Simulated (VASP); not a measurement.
# NiP (F-43m) in VASP: single point with PBE+U

Aim: the single point of NiP with PBE+U.

Program: VASP 6.6.1. These are calculated values, not measurements. Logs are shortened: lines on timing, memory, paths and dates and some standing lists are left out, and cuts for length are marked.

## 1. The cell of the first run

It takes space group F-43m (No. 216, cubic). Conventional cell: a = 5.176 Å, b = 5.176 Å, c = 5.176 Å, α = 90.00°, β = 90.00°, γ = 90.00°. Within 3.0 Å of Ni (site symmetry -43m) lie 4 P at 2.24 Å. Within 3.0 Å of P (site symmetry -43m) lie 4 Ni at 2.24 Å.

## 2. Single point, PBE+U, collinear spin, ferromagnetic start

File INCAR:

```
  PREC = Accurate
  ENCUT = 600
  EDIFF = 1E-6
  ISMEAR = -1
  SIGMA = 0.1
  LREAL = F
  LASPH = T
  NELM = 200
  ALGO = Normal
  ISIF = 2
  LWAVE = F
  LCHARG = F
  ISPIN = 2
  MAGMOM = 3 0
  LORBIT = 11
  LMAXMIX = 4
  LDAU = T
  LDAUTYPE = 2
  LDAUL = 2 -1
  LDAUU = 2.49 0
  LDAUJ = 0 0
  LDAUPRINT = 1
  GGA = PE
  NBANDS = 18
  GGA_COMPAT = F
```

File KPOINTS:

```
regular mesh
0
Gamma
  8 8 8
```

File POSCAR:

```
NiP
1.0
    0.0000000000      2.5880441300      2.5880441300
    2.5880441300      0.0000000000      2.5880441300
    2.5880441300      2.5880441300      0.0000000000
Ni P
1 1
Direct
    0.0000000000      0.0000000000      0.0000000000
    0.2500000000      0.2500000000      0.2500000000
```

Potentials or basis: VASP PAW PBE potentials, release 64 (Ni, P).

Command:

```sh
$ cat potpaw_PBE.64/Ni/POTCAR potpaw_PBE.64/P/POTCAR > POTCAR
$ mpirun -np 1 vasp_std > vasp.out
```

OUTCAR:

```text
PREC = Accurate
   ENCUT = 600
   EDIFF = 1E-6
   ISMEAR = -1
   LREAL = F
   LASPH = T
   NELM = 200
   ISIF = 2
   ISPIN = 2
   LORBIT = 11
   GGA = PE

 ion  position               nearest neighbor table
   1  0.000  0.000  0.000-   2 2.24   2 2.24   2 2.24   2 2.24
   2  0.250  0.250  0.250-   1 2.24   1 2.24   1 2.24   1 2.24

  LATTYP: Found a face centered cubic cell.
 ALAT       =     5.1760882600

  Lattice vectors:

 A1 = (   0.0000000000,   2.5880441300,   2.5880441300)
 A2 = (   2.5880441300,   0.0000000000,   2.5880441300)
 A3 = (   2.5880441300,   2.5880441300,   0.0000000000)

Analysis of symmetry for initial positions (statically):
=====================================================================
 Subroutine PRICEL returns:
 Original cell was already a primitive cell.

 Routine SETGRP: Setting up the symmetry group for a
 face centered cubic supercell.

 Subroutine GETGRP returns: Found 24 space group operations
 (whereof 24 operations were pure point group operations)
 out of a pool of 48 trial point group operations.

The static configuration has the point symmetry T_d .

Analysis of symmetry for dynamics (positions and initial velocities):
=====================================================================
 Subroutine PRICEL returns:
 Original cell was already a primitive cell.

 Routine SETGRP: Setting up the symmetry group for a
 face centered cubic supercell.

 Subroutine GETGRP returns: Found 24 space group operations
 (whereof 24 operations were pure point group operations)
 out of a pool of 48 trial point group operations.

The dynamic configuration has the point symmetry T_d .

Analysis of structural, dynamic, and magnetic symmetry:
=====================================================================
 Subroutine PRICEL returns:
 Original cell was already a primitive cell.

 Routine SETGRP: Setting up the symmetry group for a
 face centered cubic supercell.

 Subroutine GETGRP returns: Found 24 space group operations
 (whereof 24 operations were pure point group operations)
 out of a pool of 48 trial point group operations.

The overall configuration has the point symmetry T_d .

 Subroutine INISYM returns: Found 24 space group operations
 (whereof 24 operations are pure point group operations),
 and found     1 'primitive' translations

----------------------------------------------------------------------------------------

                                     Primitive cell

  volume of cell :      34.6693

  direct lattice vectors                    reciprocal lattice vectors
     0.000000000  2.588044130  2.588044130    -0.193196087  0.193196087  0.193196087
     2.588044130  0.000000000  2.588044130     0.193196087 -0.193196087  0.193196087
     2.588044130  2.588044130  0.000000000     0.193196087  0.193196087 -0.193196087

  length of vectors
     3.660047109  3.660047109  3.660047109     0.334625439  0.334625439  0.334625439

  position of ions in fractional coordinates (direct lattice)
     0.000000000  0.000000000  0.000000000
     0.250000000  0.250000000  0.250000000

  ion indices of the primitive-cell ions
   primitive index   ion index
                 1           1
                 2           2

----------------------------------------------------------------------------------------

 KPOINTS: regular mesh

Automatic generation of k-mesh.
 Grid dimensions read from file:
 generate k-points for:    8    8    8

 Generating k-lattice:

  Cartesian coordinates                     Fractional coordinates (reciprocal lattice)
    -0.024149511  0.024149511  0.024149511     0.125000000  0.000000000  0.000000000
     0.024149511 -0.024149511  0.024149511     0.000000000  0.125000000  0.000000000
     0.024149511  0.024149511 -0.024149511     0.000000000  0.000000000  0.125000000

  Length of vectors
     0.041828180  0.041828180  0.041828180

  Shift w.r.t. Gamma in fractional coordinates (k-lattice)
     0.000000000  0.000000000  0.000000000

 Subroutine IBZKPT returns following result:
 ===========================================

 Found     29 irreducible k-points:

 Following reciprocal coordinates:
            Coordinates               Weight
  0.000000  0.000000  0.000000      1.000000
  0.125000  0.000000  0.000000      8.000000
  0.250000  0.000000  0.000000      8.000000
  0.375000  0.000000  0.000000      8.000000
  0.500000  0.000000  0.000000      4.000000
  0.125000  0.125000  0.000000      6.000000
[... 16 lines left out ...]
  0.500000  0.250000  0.125000     48.000000
 -0.375000  0.250000  0.125000     24.000000
 [... further k-points ...]
   k-points           NKPTS =     29   k-points in BZ     NKDIM =     29   number of bands    NBANDS=     18
   number of dos      NEDOS =    301   number of ions     NIONS =      2
   total plane-waves  NPLWV =  27000
   dimension x,y,z NGX =    30 NGY =   30 NGZ =   30
   dimension x,y,z NGXF=    60 NGYF=   60 NGZF=   60
   ions per type =               1   1
   NGX,Y,Z   is equivalent  to a cutoff of  13.63, 13.63, 13.63 a.u.
   NGXF,Y,Z  is equivalent  to a cutoff of  27.25, 27.25, 27.25 a.u.
 SYSTEM =  unknown system
   PREC   = accura    normal or accurate (medium, high low for compatibility)
   ISTART =      0    job   : 0-new  1-cont  2-samecut
   ICHARG =      2    charge: 1-file 2-atom 10-const
   ISPIN  =      2    spin polarized calculation?
   LNONCOLLINEAR =      F non collinear calculations
   LSORBIT =      F    spin-orbit coupling
   LASPH  =      T    aspherical Exc in radial PAW
   ENCUT  =  600.0 eV  44.10 Ry    6.64 a.u.   7.31  7.31  7.31*2*pi/ulx,y,z
   NELM   =    200;   NELMIN=  2; NELMDL= -5     # of ELM steps
   EDIFF  = 0.1E-05   stopping-criterion for ELM
   LREAL  =      F    real-space projection
   EDIFFG = 0.1E-04   stopping-criterion for IOM
   NSW    =      0    number of steps for IOM
   IBRION =     -1    ionic relax: 0-MD 1-quasi-New 2-CG
   NFREE  =      0    steps in history (QN), initial steepest desc. (CG)
   ISIF   =      2    stress and relaxation
   ISYM   =      2    0-nonsym 1-usesym 2-fastsym
   POTIM  = 0.5000    time-step for ionic-motion
   TEBEG  =    0.0;   TEEND  =   0.0 temperature during run
   PSTRESS=    0.0 pullay stress
   NELECT =      15.0000    total number of electrons
   NUPDOWN=      -1.0000    fix difference up-down
   EMIN   =  10.00;   EMAX   =-10.00  energy-range for DOS
   EFERMI =   0.00;   METHOD = LEGACY
   ISMEAR =    -1;   SIGMA  =   0.10  broadening in eV -4-tet -1-fermi 0-gaus
   EFERMI_NEDOS =   21; number of points for ismear=-14 and -15
   IALGO  =     38    algorithm
   IMIX   =      4    mixing-type and parameters
     AMIX     =   0.40;   BMIX     =  1.00
     AMIX_MAG =   1.60;   BMIX_MAG =  1.00
  volume/ion in A,a.u.               =      17.33       116.98
  Fermi-wavevector in a.u.,A,eV,Ry     =   1.238198  2.339856 20.859572  1.533135
  Thomas-Fermi vector in A             =   2.372734
   LORBIT       =     11    0 simple, 1 ext, 2 COOP (PROOUT), +10 PAW based schemes
 LDA+U is selected, type is set to LDAUTYPE =  2
   angular momentum for each species LDAUL =     2   -1
   U (eV)           for each species LDAUU =   2.5  0.0
   J (eV)           for each species LDAUJ =   0.0  0.0
   GGA     = PE    functional components
   LHFCALC =     F    Hartree Fock is set to
   AEXX    =    0.0000 exact exchange contribution
   IVDW    =     0    specifies the selected vdW correction
   LEPSILON=     F    determine dielectric tensor
   LRPA    =     F    only Hartree local field effects (RPA)
 spin polarized calculation
  energy-cutoff  :      600.00
  volume of cell :       34.67
 maximum number of plane-waves:      1174
 NGX is ok and might be reduce to    30
   NGX = 15   NGY = 15   NGZ = 15

 number of electron      14.9999992 magnetization      -0.0003618

atom =   1  type =  1  l = 2

 onsite density matrix

spin component  1

  0.8223  0.0000 -0.0000 -0.0000  0.0000
  0.0000  0.8223  0.0000 -0.0000  0.0000
 -0.0000  0.0000  0.8927  0.0000 -0.0000
 -0.0000 -0.0000  0.0000  0.8223  0.0000
  0.0000  0.0000 -0.0000  0.0000  0.8927

spin component  2

  0.8222  0.0000 -0.0000 -0.0000  0.0000
  0.0000  0.8222  0.0000 -0.0000  0.0000
 -0.0000  0.0000  0.8927  0.0000 -0.0000
 -0.0000 -0.0000  0.0000  0.8222  0.0000
  0.0000  0.0000 -0.0000  0.0000  0.8927

 occupancies and eigenvectors

  o =  0.8222  v =  0.0000  0.0000  0.0000  0.0000  0.0000  1.0000  0.0000  0.0000  0.0000  0.0000      0.0000  0.0000  0.0000  0.0000  0.0000  0.0000  0.0000  0.0000  0.0000  0.0000
  o =  0.8222  v =  0.0000  0.0000  0.0000  0.0000  0.0000  0.0000 -0.8395  0.0000  0.5434 -0.0000      0.0000  0.0000  0.0000  0.0000  0.0000  0.0000  0.0000  0.0000  0.0000  0.0000
  o =  0.8222  v =  0.0000  0.0000  0.0000  0.0000  0.0000  0.0000  0.5434 -0.0000  0.8395 -0.0000      0.0000  0.0000  0.0000  0.0000  0.0000  0.0000  0.0000  0.0000  0.0000  0.0000
  o =  0.8223  v =  1.0000  0.0000  0.0000  0.0000  0.0000  0.0000  0.0000  0.0000  0.0000  0.0000      0.0000  0.0000  0.0000  0.0000  0.0000  0.0000  0.0000  0.0000  0.0000  0.0000
  o =  0.8223  v =  0.0000 -0.3862 -0.0000 -0.9224 -0.0000  0.0000  0.0000  0.0000  0.0000  0.0000      0.0000  0.0000  0.0000  0.0000  0.0000  0.0000  0.0000  0.0000  0.0000  0.0000
  o =  0.8223  v =  0.0000  0.9224  0.0000 -0.3862 -0.0000  0.0000  0.0000  0.0000  0.0000  0.0000      0.0000  0.0000  0.0000  0.0000  0.0000  0.0000  0.0000  0.0000  0.0000  0.0000
  o =  0.8927  v =  0.0000  0.0000 -0.9816 -0.0000  0.1911  0.0000  0.0000  0.0000  0.0000  0.0000      0.0000  0.0000  0.0000  0.0000  0.0000  0.0000  0.0000  0.0000  0.0000  0.0000
  o =  0.8927  v =  0.0000  0.0000 -0.1911  0.0000 -0.9816  0.0000  0.0000  0.0000  0.0000  0.0000      0.0000  0.0000  0.0000  0.0000  0.0000  0.0000  0.0000  0.0000  0.0000  0.0000
  o =  0.8927  v =  0.0000  0.0000  0.0000  0.0000  0.0000  0.0000  0.0000  0.9854  0.0000  0.1703      0.0000  0.0000  0.0000  0.0000  0.0000  0.0000  0.0000  0.0000  0.0000  0.0000
  o =  0.8927  v =  0.0000  0.0000  0.0000  0.0000  0.0000  0.0000  0.0000  0.1703 -0.0000 -0.9854      0.0000  0.0000  0.0000  0.0000  0.0000  0.0000  0.0000  0.0000  0.0000  0.0000

 number of electron      14.9999992 magnetization       0.0000259

 Free energy of the ion-electron system (eV)
  ---------------------------------------------------
  ext. energy  EPLUGINS =         0.00000000
  ---------------------------------------------------
  free energy    TOTEN  =        -9.44012001 eV

  energy without entropy =       -9.37714212  energy(sigma->0) =       -9.40863107

 E-fermi :   5.2172     XC(G=0): -10.3118

 val. band max:        5.2038488908   @ k =  -0.3750   0.3750   0.1250
 cond. band min:       5.2566747795   @ k =   0.2500   0.0000   0.0000
 fundamental gap:      0.0528258887
 Fermi energy:         5.2172317386

 spin component 1

 k-point     1 :       0.0000    0.0000    0.0000
  band No.  band energies     occupation
      1      -6.5739      1.00000
      2       1.6401      1.00000
      3       1.6401      1.00000
      4       1.6401      1.00000
      5       2.9365      1.00000
      6       2.9365      1.00000
[... 10 lines left out ...]
     17      20.6453      0.00000
     18      20.6453      0.00000
[... 466 lines left out ...]
      2       0.7306      1.00000
      3       1.5537      1.00000
      4       2.0461      1.00000
      5       2.9476      1.00000
      6       3.0730      1.00000
[... 10 lines left out ...]
     17      22.6733      0.00000
     18      25.1212      0.00000

 [... further k-points ...]

 spin component 2

 k-point     1 :       0.0000    0.0000    0.0000
  band No.  band energies     occupation
      1      -6.5740      1.00000
      2       1.6403      1.00000
      3       1.6403      1.00000
      4       1.6403      1.00000
      5       2.9366      1.00000
      6       2.9366      1.00000
[... 10 lines left out ...]
     17      20.6452      0.00000
     18      20.6452      0.00000
[... 466 lines left out ...]
      2       0.7305      1.00000
      3       1.5538      1.00000
      4       2.0462      1.00000
      5       2.9479      1.00000
      6       3.0733      1.00000
[... 10 lines left out ...]
     17      22.6732      0.00000
     18      25.1212      0.00000

 [... further k-points ...]

------------------------ aborting loop because EDIFF is reached ----------------------------------------

  FORCE on cell =-STRESS in cart. coord.  units (eV):
  Direction    XX          YY          ZZ          XY          YZ          ZX
  --------------------------------------------------------------------------------------
  -------------------------------------------------------------------------------------
  Total       -2.0293218     -2.0293218     -2.0293218     -0.0000000      0.0000000     -0.0000000
  in kB      -93.7813506    -93.7813506    -93.7813506     -0.0000000      0.0000000     -0.0000000
  external PRESSURE =     -93.7813506 kB  Pullay stress =       0.0000000 kB

 VOLUME and BASIS-vectors are now :
 -----------------------------------------------------------------------------
  energy-cutoff  :      600.00
  volume of cell :       34.67
      direct lattice vectors                 reciprocal lattice vectors
     0.000000000  2.588044130  2.588044130    -0.193196087  0.193196087  0.193196087
     2.588044130  0.000000000  2.588044130     0.193196087 -0.193196087  0.193196087
     2.588044130  2.588044130  0.000000000     0.193196087  0.193196087 -0.193196087

 POSITION                                       TOTAL-FORCE (eV/Angst)
 -----------------------------------------------------------------------------------
      0.00000      0.00000      0.00000         0.000000      0.000000     -0.000000
      1.29402      1.29402      1.29402        -0.000000     -0.000000      0.000000
 -----------------------------------------------------------------------------------
    total drift:                               -0.000000     -0.000000     -0.000000

  FREE ENERGIE OF THE ION-ELECTRON SYSTEM (eV)
  ---------------------------------------------------
  free  energy   TOTEN  =        -9.4401200143 eV

  energy  without entropy=       -9.3771421243  energy(sigma->0) =       -9.40863107

 total charge

# of ion       s       p       d       tot
------------------------------------------
    1        0.515   0.451   8.475   9.441
    2        1.068   1.349   0.000   2.417
--------------------------------------------------
tot          1.583   1.800   8.475  11.858

 magnetization (x)

# of ion       s       p       d       tot
------------------------------------------
    1        0.000   0.000   0.000   0.000
    2        0.000  -0.000   0.000  -0.000
--------------------------------------------------
tot          0.000  -0.000   0.000   0.000
```

Run time: 44 s. Hardware: 1 thread of Intel Xeon 8481C, shared host; peak memory 0.2 GiB.

Results:

```
Free energy                                           : -9.4401 eV
Pressure                                              : -9.4 GPa
Net moment                                            : 0.00 μB per cell
Valence electrons inside the program's atomic spheres : Ni 9.44; P 2.42
```

Eigenvalues of the final occupation matrices:
```tsv
site	spin	trace	eigenvalues
site 1 d	1	4.25	0.82 0.82 0.82 0.89 0.89
site 1 d	2	4.25	0.82 0.82 0.82 0.89 0.89
```

Caveat: the cell stands under tension; the moments typed at the start vanished in this run; the U is typed as a test and isn't derived for this compound.
